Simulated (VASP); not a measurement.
Here is the system:

```
CELL_PARAMETERS angstrom
      1.50316    -2.60355     0.00000
      1.50316     2.60355     0.00000
      0.00000     0.00000     3.29222
ATOMIC_POSITIONS crystal
  Al 0.00000 0.00000 0.00000
  B  0.33333 0.66667 0.50000
  B  0.66667 0.33333 0.50000
```

Level of theory: PBE GGA, VASP's PBE PAW potentials (set 64) (plane waves; VASP). Numerical set-up: 520 eV cut-off, Gaussian smearing of 0.050 eV, potentials Al B.

Task: Give the energies of bands 2 to 7 at the high-symmetry points, in eV from the Fermi level.

Result: 
```
band      Γ       M      K       A      L      H
----  -----  ------  -----  ------  -----  -----
2     -5.30  -11.11  -9.96  -11.37  -9.62  -8.41
3     -1.62   -4.66  -9.34   -0.99  -6.94  -8.13
4     -1.62   -1.52   0.17   -0.99  -5.14  -5.24
5     -0.86    0.93   0.17    4.49  -3.99  -5.24
6      3.37    1.31   4.05    4.49   3.63  -1.71
7      3.37    3.12   4.05    6.40   4.72   8.85
```

It has no gap at this level: it comes out as a metal or semimetal.

The compound is AlB2 in the AlB2 type structure. It was relaxed first. The electron count is odd and the run is not spin-polarised, which forces a metal.
